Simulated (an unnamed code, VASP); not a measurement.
## Cross-check of HfB2W between VASP and the unnamed code

Wanted: the spread between two codes on one cell, functional and k mesh. The cell is invented: As first built, before any earlier steps moved the atoms (in the runner's words): it takes the HfB structure with some of its atoms replaced by other elements, volume scaled by an estimate. It may not be a known or stable phase. The cell is taken from a series of runs on this material, whose earlier steps may have relaxed, scaled, displaced or heated it; both programs get it as it stands.

Program: the unnamed code. Level of theory: plane waves, with VASP 6.6.1 beside it; electric field gradients at r2SCAN. Results are calculated unless marked as measured.

### Step 1. Set-up

It takes space group P4/mmm (No. 123, tetragonal). The conventional cell has a = 3.251 Å, b = 3.251 Å, c = 4.573 Å, α = 90.00°, β = 90.00°, γ = 90.00°. W has 6 B at 2.29 to 2.30 Å nearest. Hf has 6 B at 2.29 to 2.30 Å nearest. Nearest to B lie 2 Hf at 2.29 Å and 4 W at 2.30 Å. B has 2 W at 2.29 Å and 4 Hf at 2.30 Å nearest. As first built, before any earlier steps moved the atoms (in the runner's words): sites of the HfB structure (space group 225) filled with other elements, volume scaled by an estimate. Farther neighbours are not listed.

As a file:

```xyz
4
Lattice="3.2515 0.0000 0.0000 0.0000 3.2515 0.0000 0.0000 0.0000 4.5725" Properties=species:S:1:pos:R:3 pbc="T T T"
W     0.0000    0.0000    2.2863
Hf    1.6257    1.6257    0.0000
B     1.6257    1.6257    2.2863
B     0.0000    0.0000    0.0000
```

### Step 2. VASP: electric field gradients, r2SCAN

Field gradients test the density near the nuclei, where the PAW reconstruction matters most.

Lines of VASP's logs that name or quote its potential files are left out.

The input, INCAR:

```
SYSTEM = HfB2W
PREC = Accurate
ENCUT = 520
EDIFF = 1E-06
NELM = 100
ISMEAR = -1
SIGMA = 0.05
LREAL = .FALSE.
ALGO = Normal
METAGGA = R2SCAN
LASPH = .TRUE.
NBANDS = 22
LORBIT = 11
LWAVE = .FALSE.
LCHARG = .FALSE.
KPAR = 2
ISIF = 2
LEFG = .TRUE.
```

The input, POSCAR:

```
HfB2W
1.0
    3.2514576010      0.0000000000      0.0000000000
    0.0000000000      3.2514576010      0.0000000000
    0.0000000000      0.0000000000      4.5725127342
W Hf B
1 1 2
Direct
    0.0000000000      0.0000000000      0.5000000000
    0.5000000000      0.5000000000      0.0000000000
    0.5000000000      0.5000000000      0.5000000000
    0.0000000000      0.0000000000      0.0000000000
```

The input, KPOINTS:

```
Automatic mesh
0
Gamma
8 8 6
0 0 0
```

Potentials, in the order of the species: W_sv_GW, Hf_sv_GW and B_GW (PBE family, release 64).

Started as:

```console
$ mpirun -np 2 vasp_std
```

Numbers of over 12 decimals in the logs are rounded to 6 here.

Log:

```text
[banner, memory and clock lines left out]
running    2 mpi-ranks, on    1 nodes
 distrk:  each k-point on    1 cores,    2 groups
 distr:  one band on    1 cores,    1 groups

 POSCAR found type information on POSCAR W HfB
 POSCAR found :  3 types and       4 ions
|                                                                             |
|               ----> ADVICE to this user running VASP <----                  |
|                                                                             |
|     You enforced a specific xc type in the INCAR file but a different       |
|     [... a line on the potential file left out ...]
|     I HOPE YOU KNOW WHAT YOU ARE DOING!                                     |
|                                                                             |

 LDA part: xc-table for (None), standard interpolation
 POSCAR, INCAR and KPOINTS ok, starting setup
 FFT: planning ... GRIDC
 FFT: planning ... GRID_SOFT
 FFT: planning ... GRID
 WAVECAR not read
 entering main loop
       N       E                     dE             d eps       ncg     rms          rms(c)
DAV:   1     0.237068518291E+03    0.23707E+03   -0.19837E+04  2640   0.154E+03
DAV:   2    -0.111104613491E+03   -0.34817E+03   -0.33459E+03  3950   0.486E+02
DAV:   3    -0.133738881985E+03   -0.22634E+02   -0.22352E+02  3520   0.119E+02
DAV:   4    -0.134340678994E+03   -0.60180E+00   -0.59994E+00  3918   0.214E+01
DAV:   5    -0.134350298110E+03   -0.96191E-02   -0.96134E-02  3516   0.189E+00    0.828E+01
DAV:   6    -0.117825558598E+03    0.16525E+02   -0.25491E+01  3740   0.294E+01    0.505E+01
DAV:   7    -0.118387507593E+03   -0.56195E+00   -0.57290E+00  3504   0.135E+01    0.236E+01
DAV:   8    -0.117871037907E+03    0.51647E+00   -0.14070E+00  3448   0.771E+00    0.715E+00
DAV:   9    -0.117909941886E+03   -0.38904E-01   -0.16899E-01  3376   0.321E+00    0.576E+00
DAV:  10    -0.117910134758E+03   -0.19287E-03   -0.90188E-03  3598   0.590E-01    0.600E+00
DAV:  11    -0.117911280831E+03   -0.11461E-02   -0.43190E-02  3436   0.120E+00    0.545E+00
DAV:  12    -0.117914515120E+03   -0.32343E-02   -0.11833E-02  3464   0.789E-01    0.501E+00
DAV:  13    -0.117914890159E+03   -0.37504E-03   -0.60803E-04  3884   0.204E-01    0.446E+00
DAV:  14    -0.117912015966E+03    0.28742E-02   -0.10536E-03  3312   0.202E-01    0.351E+00
DAV:  15    -0.117908757905E+03    0.32581E-02   -0.41953E-03  3496   0.398E-01    0.225E+00
DAV:  16    -0.117908035786E+03    0.72212E-03   -0.13397E-03  3716   0.233E-01    0.144E+00
DAV:  17    -0.117907997582E+03    0.38204E-04   -0.53719E-05  3486   0.583E-02    0.124E+00
DAV:  18    -0.117907850380E+03    0.14720E-03   -0.51899E-05  3558   0.440E-02    0.110E+00
DAV:  19    -0.117907434858E+03    0.41552E-03   -0.12518E-03  3466   0.219E-01    0.373E-01
DAV:  20    -0.117907438366E+03   -0.35081E-05   -0.19343E-04  4122   0.931E-02    0.132E-01
DAV:  21    -0.117907439284E+03   -0.91748E-06   -0.50314E-06  3030   0.164E-02
ion   1
     0.0000000     0.0000000    -0.0000000     1.9951099    -0.0000000     0.0000000
     0.0000661     0.0000000    -0.0000000     1.9951099    -0.0000000     0.0000000
     0.0000910     0.0000000    -0.0000000     1.9951099    -0.0000000     0.0000000
     0.0001253     0.0000000    -0.0000000     1.9951100    -0.0000000     0.0000000
     0.0001726     0.0000000    -0.0000000     1.9951100    -0.0000000     0.0000000

     0.0000000    -0.0000000    -0.0000000   138.2801673    -0.0000000     0.0000000
     0.0000661    -0.0000000    -0.0000000   138.2222110    -0.0000000     0.0000000
     0.0000910    -0.0000000    -0.0000000   138.1961517    -0.0000000     0.0000000
     0.0001253    -0.0000000    -0.0000000   138.1574221    -0.0000000     0.0000000
     0.0001726    -0.0000000    -0.0000000   138.1001857    -0.0000000     0.0000000

ion   2
     0.0000000    -0.0000000     0.0000000     0.9093459    -0.0000000    -0.0000000
     0.0000654    -0.0000000     0.0000000     0.9093459    -0.0000000    -0.0000000
     0.0000901    -0.0000000     0.0000000     0.9093459    -0.0000000    -0.0000000
     0.0001241    -0.0000000     0.0000000     0.9093458    -0.0000000    -0.0000000
     0.0001709    -0.0000000     0.0000000     0.9093458    -0.0000000    -0.0000000

     0.0000000     0.0000000     0.0000000    -7.3066678    -0.0000000    -0.0000000
     0.0000654     0.0000000     0.0000000    -7.3029893    -0.0000000    -0.0000000
     0.0000901     0.0000000     0.0000000    -7.3019095    -0.0000000    -0.0000000
     0.0001241     0.0000000     0.0000000    -7.3006924    -0.0000000    -0.0000000
     0.0001709     0.0000000     0.0000000    -7.2995188    -0.0000000    -0.0000000

ion   3
     0.0000000     0.0000000    -0.0000000     2.1792493    -0.0000000     0.0000000
     0.0000257     0.0000000    -0.0000000     2.1792493    -0.0000000     0.0000000
     0.0000354     0.0000000    -0.0000000     2.1792493    -0.0000000     0.0000000
     0.0000487     0.0000000    -0.0000000     2.1792492    -0.0000000     0.0000000
     0.0000671     0.0000000    -0.0000000     2.1792492    -0.0000000     0.0000000

     0.0000000     0.0000000    -0.0000000     3.4093588    -0.0000000     0.0000000
     0.0000257     0.0000000    -0.0000000     3.4093587    -0.0000000     0.0000000
     0.0000354     0.0000000    -0.0000000     3.4093585    -0.0000000     0.0000000
     0.0000487     0.0000000    -0.0000000     3.4093583    -0.0000000     0.0000000
     0.0000671     0.0000000    -0.0000000     3.4093579    -0.0000000     0.0000000

ion   4
     0.0000000     0.0000000     0.0000000     0.4165350     0.0000000    -0.0000000
     0.0000257     0.0000000     0.0000000     0.4165350     0.0000000    -0.0000000
     0.0000354     0.0000000     0.0000000     0.4165350     0.0000000    -0.0000000
     0.0000487     0.0000000     0.0000000     0.4165350     0.0000000    -0.0000000
     0.0000671     0.0000000     0.0000000     0.4165350     0.0000000    -0.0000000

     0.0000000     0.0000000     0.0000000     0.4506724     0.0000000    -0.0000000
     0.0000257     0.0000000     0.0000000     0.4506724     0.0000000    -0.0000000
     0.0000354     0.0000000     0.0000000     0.4506724     0.0000000    -0.0000000
     0.0000487     0.0000000     0.0000000     0.4506724     0.0000000    -0.0000000
     0.0000671     0.0000000     0.0000000     0.4506724     0.0000000    -0.0000000

   1 F= -.11790744E+03 E0= -.11790470E+03  d E =-.547493E-02
```

From OUTCAR (step 2):

```text
ion  position               nearest neighbor table
   1  0.000  0.000  0.500-   4 2.29   4 2.29   3 2.30   3 2.30   3 2.30   3 2.30   2 3.24   2 3.24
                             2 3.24   2 3.24   2 3.24   2 3.24   2 3.24   2 3.24
   2  0.500  0.500  0.000-   3 2.29   3 2.29   4 2.30   4 2.30   4 2.30   4 2.30   1 3.24   1 3.24
                             1 3.24   1 3.24   1 3.24   1 3.24   1 3.24   1 3.24
   3  0.500  0.500  0.500-   2 2.29   2 2.29   1 2.30   1 2.30   1 2.30   1 2.30
   4  0.000  0.000  0.000-   1 2.29   1 2.29   2 2.30   2 2.30   2 2.30   2 2.30

  LATTYP: Found a simple tetragonal cell.
 ALAT       =     3.2514576010
 C/A-ratio  =     1.4062962816

 Subroutine GETGRP returns: Found 16 space group operations
 (whereof 16 operations were pure point group operations)

The static configuration has the point symmetry D_4h.

 Found     60 irreducible k-points:

   k-points           NKPTS =     60   k-points in BZ     NKDIM =     60   number of bands    NBANDS=     22

   dimension x,y,z NGX =    24 NGY =   24 NGZ =   36
   dimension x,y,z NGXF=    48 NGYF=   48 NGZF=   72

   ENCUT  =  520.0 eV  38.22 Ry    6.18 a.u.   6.05  6.05  8.50*2*pi/ulx,y,z

   NELECT =      32.0000    total number of electrons

 k-points in reciprocal lattice and weights: Automatic mesh
   0.00000000  0.00000000  0.00000000       0.003
   0.12500000  0.00000000  0.00000000       0.010
   0.25000000  0.00000000  0.00000000       0.010
   0.37500000  0.00000000  0.00000000       0.010
   0.50000000  0.00000000  0.00000000       0.005
   0.12500000  0.12500000  0.00000000       0.010
   0.25000000  0.12500000  0.00000000       0.021
   0.37500000  0.12500000  0.00000000       0.021
   0.50000000  0.12500000  0.00000000       0.010
[...]
0.50000000  0.37500000  0.50000000       0.010
   0.50000000  0.50000000  0.50000000       0.003

 average (electrostatic) potential at core
       1 -94.5208       2 -87.3387       3 -23.4733       4 -22.8027

 E-fermi :   9.9819

 k-point     1 :       0.0000    0.0000    0.0000
  band No.  band energies     occupation
    ...
     10       1.1998      2.00000
     11       6.4646      2.00000
     12       7.1673      2.00000
     13       9.4494      1.99995
     14       9.4494      1.99995
     15      10.3510      0.00124
     16      10.3717      0.00082
     17      10.8542      0.00000
     18      10.8542      0.00000
     19      11.4083      0.00000
    ...

 k-point     2 :       0.1250    0.0000    0.0000
  band No.  band energies     occupation
    ...
     12       7.0455      2.00000
     13       8.8559      2.00000
     14       9.0297      2.00000
     15       9.5781      1.99938
     16       9.8002      1.94853
     17      10.5104      0.00005
     18      10.6203      0.00001
     19      11.4455      0.00000
     20      13.3858      0.00000
     21      13.8885      0.00000
    ...

 k-point     3 :       0.2500    0.0000    0.0000
  band No.  band energies     occupation
    ...
     13       7.4337      2.00000
     14       8.2007      2.00000
     15       8.2664      2.00000
     16       9.2340      2.00000
     17       9.9299      1.47799
     18      10.6375      0.00000
     19      12.5054      0.00000
     20      14.0344      0.00000
     21      14.8684      0.00000
     22      15.0999      0.00000

  Total        0.0277822      0.0277822     -0.0029396      0.0000000      0.0000000      0.0000000
  in kB        0.9208001      0.9208001     -0.0974303      0.0000000      0.0000000      0.0000000
  external PRESSURE =       0.5813899 kB  Pullay stress =       0.0000000 kB

  energy-cutoff  :      520.00
  volume of cell :       48.34
      direct lattice vectors                 reciprocal lattice vectors
     3.251457601  0.000000000  0.000000000     0.307554372  0.000000000  0.000000000
     0.000000000  3.251457601  0.000000000     0.000000000  0.307554372  0.000000000
     0.000000000  0.000000000  4.572512734     0.000000000  0.000000000  0.218698133

 POSITION                                       TOTAL-FORCE (eV/Angst)
 -----------------------------------------------------------------------------------
      0.00000      0.00000      2.28626         0.000000      0.000000      0.000000
      1.62573      1.62573      0.00000         0.000000      0.000000      0.000000
      1.62573      1.62573      2.28626         0.000000      0.000000      0.000000
      0.00000      0.00000      0.00000         0.000000      0.000000      0.000000
 -----------------------------------------------------------------------------------
    total drift:                                0.000000     -0.000000     -0.000000

  FREE ENERGIE OF THE ION-ELECTRON SYSTEM (eV)
  ---------------------------------------------------
  free  energy   TOTEN  =      -117.9074392836 eV

  energy  without entropy=     -117.9019643585  energy(sigma->0) =     -117.90470182

 Electric field gradients after diagonalization (V/A^2)
 (convention: |V_zz| > |V_xx| > |V_yy|)
----------------------------------------------------------------------
 ion       V_xx      V_yy      V_zz     asymmetry (V_yy - V_xx)/ V_zz
----------------------------------------------------------------------
   1      86.778    86.778  -173.556       0.000
   2      -4.501    -4.501     9.003       0.000
   3       1.293     1.293    -2.587       0.000
   4       1.115     1.115    -2.230       0.000
----------------------------------------------------------------------

 total charge
# of ion       s       p       d       f       tot
--------------------------------------------------
    1        2.663   6.030   2.964   0.037  11.695
    2        3.596   6.004   1.595   0.042  11.237
    3        0.722   1.097   0.000   0.000   1.819
    4        0.742   1.127   0.000   0.000   1.869
--------------------------------------------------
tot          7.724  14.258   4.559   0.079  26.620

[... 3 further parts left out ...]
```

The run ends at a pressure of 0.06 GPa.

(Part 1 of 2 ends here.)

[Lines on the potential files, build, host, timing and source positions are cut from VASP's logs without a mark.]

[Logs are printed without paths, hosts, clocks, repeated set-up lines and the standing remarks that a program may print on its own settings, such as how far it seeks lower states.]

[Hosts, paths, dates, database ids (printed as entryN), source tags and the programs' standing remarks are cut or masked in the printed files.]
